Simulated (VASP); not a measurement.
**Cu2Te in VASP 6.6.1, relaxation**

INCAR

```
NSW = 40
LCHARG = .FALSE.
SIGMA = 0.02
EDIFFG = -5E-3
ENCUT = 600
EDIFF = 1E-7
LREAL = .FALSE.
ISMEAR = -1
NBANDS = 21
ISIF = 3
GGA = CA
NELM = 86
LASPH = .TRUE.
IBRION = 2
LWAVE = .FALSE.
PREC = Accurate
```

KPOINTS

```
KPOINTS created by Atomic Simulation Environment
0
Gamma
8 8 8
0 0 0
```

POSCAR

```
Te Cu
 1.0000000000000000
    -0.0000000000000000    3.0879294319803661    3.0879294319803661
     3.0879294319803661    0.0000000000000000    3.0879294319803661
     3.0879294319803661    3.0879294319803661    0.0000000000000000
 Te  Cu
   1   2
Cartesian
 -0.0000000000000000  0.0000000000000000 -0.0000000000000000
  1.5439647159901830  1.5439647159901830  1.5439647159901830
  4.6318941479705495  4.6318941479705495  4.6318941479705495
```

The recommended LDA PAW datasets give the neutral cell 28 valence electrons.

Command

```
mpirun -np 1 vasp_std
```

OSZICAR

```
N       E                     dE             d eps       ncg     rms          rms(c)
DAV:   1     0.190193810483E+03    0.19019E+03   -0.13341E+04  1218   0.194E+03
DAV:   2    -0.108363372869E+01   -0.19128E+03   -0.18313E+03  1223   0.326E+02
DAV:   3    -0.133343132324E+02   -0.12251E+02   -0.11790E+02  1533   0.108E+02
DAV:   4    -0.136861770703E+02   -0.35186E+00   -0.35106E+00  1688   0.160E+01
DAV:   5    -0.136971318556E+02   -0.10955E-01   -0.10954E-01  1674   0.244E+00    0.116E+01
DAV:   6    -0.136030796909E+02    0.94052E-01   -0.16517E+01  1403   0.957E+01    0.707E+00
DAV:   7    -0.126467637680E+02    0.95632E+00   -0.39965E+00  1396   0.548E+01    0.248E+00
DAV:   8    -0.126521950463E+02   -0.54313E-02   -0.22666E-01  1914   0.769E+00    0.105E+00
DAV:   9    -0.126401303399E+02    0.12065E-01   -0.37544E-02  1521   0.471E+00    0.308E-01
DAV:  10    -0.126403114716E+02   -0.18113E-03   -0.16522E-03  1941   0.596E-01    0.213E-01
...
DAV:   2    -0.129451982338E+02    0.33103E+00   -0.42732E+00  1373   0.570E+01    0.226E+00
DAV:   3    -0.127811670269E+02    0.16403E+00   -0.86090E-01  1358   0.245E+01    0.109E+00
DAV:   4    -0.127608635633E+02    0.20303E-01   -0.39020E-02  1883   0.397E+00    0.234E-01
DAV:   5    -0.127602990779E+02    0.56449E-03   -0.27583E-03  1822   0.838E-01    0.176E-01
DAV:   6    -0.127599364186E+02    0.36266E-03   -0.59133E-04  1539   0.648E-01    0.455E-02
DAV:   7    -0.127599399460E+02   -0.35274E-05   -0.47958E-05  1404   0.506E-02    0.225E-02
DAV:   8    -0.127599394198E+02    0.52612E-06   -0.20045E-06  1868   0.125E-02    0.113E-02
DAV:   9    -0.127599390911E+02    0.32879E-06   -0.25960E-06  1393   0.414E-02    0.346E-03
DAV:  10    -0.127599390771E+02    0.13921E-07   -0.68723E-08   664   0.565E-03
   3 F= -.12759939E+02 E0= -.12759734E+02  d E =-.119913E+00
```

From OUTCAR

```
k-points           NKPTS =     29   k-points in BZ     NKDIM =     29   number of bands    NBANDS=     21

   NELECT =      28.0000    total number of electrons

   dimension x,y,z NGX =    36 NGY =   36 NGZ =   36
   dimension x,y,z NGXF=    72 NGYF=   72 NGZF=   72

  energy-cutoff  :      600.00
  volume of cell :       53.74
      direct lattice vectors                 reciprocal lattice vectors
    -0.000000000  2.995242178  2.995242178    -0.166931410  0.166931410  0.166931410
     2.995242178 -0.000000000  2.995242178     0.166931410 -0.166931410  0.166931410
     2.995242178  2.995242178  0.000000000     0.166931410  0.166931410 -0.166931410

 k-points in reciprocal lattice and weights: KPOINTS created by Atomic Simulation Env
   0.00000000  0.00000000  0.00000000       0.002
   0.12500000  0.00000000  0.00000000       0.016
   0.25000000  0.00000000  0.00000000       0.016
   0.37500000  0.00000000  0.00000000       0.016
   0.50000000  0.00000000  0.00000000       0.008
   0.12500000  0.12500000  0.00000000       0.012
   0.25000000  0.12500000  0.00000000       0.047
   0.37500000  0.12500000  0.00000000       0.047
   ...

 E-fermi :   8.1946

 k-point     1 :       0.0000    0.0000    0.0000
  band No.  band energies     occupation
      1      -6.0640      2.00000
      2       2.6786      2.00000
      3       2.6786      2.00000
      4       2.6786      2.00000
      5       3.9286      2.00000
      6       3.9286      2.00000
      7       4.9515      2.00000
      8       4.9515      2.00000
      9       4.9515      2.00000
     10       5.3072      2.00000
     11       5.3072      2.00000
     12       8.1544      1.76336
     13       8.2428      0.16428
     14       8.2428      0.16428
     15       8.2428      0.16428
     16      10.2503      0.00000
     17      10.2503      0.00000
     18      10.2503      0.00000
     19      12.5771      0.00000
     20      15.7895      0.00000
     21      15.7895      0.00000

 k-point     2 :       0.1250    0.0000    0.0000
  band No.  band energies     occupation
      1      -5.9377      2.00000
      2       2.4278      2.00000
      3       2.7075      2.00000
      4       2.7075      2.00000
      5       3.9659      2.00000
      6       3.9659      2.00000
      7       4.8912      2.00000
      8       4.9163      2.00000
      9       4.9163      2.00000
     10       5.2297      2.00000
     11       5.2297      2.00000
     12       6.8287      2.00000
     13       7.9606      1.99998
     14       7.9606      1.99998
     15       8.7561      0.00000
     16      10.6510      0.00000
     17      10.6910      0.00000
     18      10.6910      0.00000
     19      13.6120      0.00000
     20      15.0093      0.00000
     21      15.0093      0.00000

 ...

  Total       -0.0069021     -0.0069021     -0.0069021      0.0000000      0.0000000      0.0000000
  in kB       -0.2057621     -0.2057621     -0.2057621      0.0000000      0.0000000      0.0000000
  external PRESSURE =      -0.2057621 kB  Pullay stress =       0.0000000 kB

 POSITION                                       TOTAL-FORCE (eV/Angst)
 -----------------------------------------------------------------------------------
     -0.00000      0.00000      0.00000        -0.000000     -0.000000     -0.000000
      1.49762      1.49762      1.49762        -0.000000      0.000000      0.000000
      4.49286      4.49286      4.49286         0.000000     -0.000000     -0.000000
 -----------------------------------------------------------------------------------
    total drift:                                0.000000      0.000000      0.000000

  FREE ENERGIE OF THE ION-ELECTRON SYSTEM (eV)
  ---------------------------------------------------
  free  energy   TOTEN  =       -12.7599390771 eV

  energy  without entropy=      -12.7595288387  energy(sigma->0) =      -12.75973396
```

| ionic step | ΔE (meV/atom) | volume (Å³) | largest force (eV/Å) | pressure (GPa) | electronic steps |
| --- | --- | --- | --- | --- | --- |
| 1 | 0.0 | 58.89 | 0.000 | -6.84 | 15 |
| 2 | -34.3 | 52.03 | 0.000 | 3.28 | 16 |
| 3 | -40.0 | 53.74 | 0.000 | -0.02 | 10 |

It converged. Results: relaxed cell vector lengths 4.236, 4.236, 4.236 Å; relaxed cell volume 53.74 Å³.

On sound settings the LDA relaxation ends at 53.79 Å³.

The run took about 2.5 min on one core of a shared host (Intel Xeon Platinum 8488C) and held 0.2 GiB at most.
